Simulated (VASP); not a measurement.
Consider the following.

```
AlCo
1.0
    2.91720     0.00000     0.00000
    0.00000     2.91720     0.00000
    0.00000     0.00000     2.91720
Al Co
1 1
Cartesian
  1.57860   1.50860   1.45860
  0.00000   0.00000   0.00000
```

Level of theory: PBE GGA, VASP's PBE PAW potentials (set 64) (plane waves; VASP). Settings: 400 eV cut-off, 9×9×9 Γ-centred mesh, first-order Methfessel-Paxton smearing of 0.10 eV, potentials Al Co.

Question: The ions are relaxed. Which structure does the run end with?

Answer: 
```
AlCo
1.0
    2.91720     0.00000     0.00000
    0.00000     2.91720     0.00000
    0.00000     0.00000     2.91720
Al Co
1 1
Cartesian
  1.51938   1.48359   1.45860
  0.05922   0.02501   0.00000
```
Space group Pm-3m (221), at a tolerance of 0.03 Å.

Question: How much energy does the relaxation gain?

Answer: The energy (σ→0) changes by -23.9 meV/atom, in 5 ionic steps.

The compound is CoAl in the CsCl type structure. In the starting cell atoms are displaced from their ideal sites. This run relaxes the ions in a fixed cell. Symmetry was kept, so distortions that lower it aren't found. The run is not spin-polarised, so no magnetic state was tried.
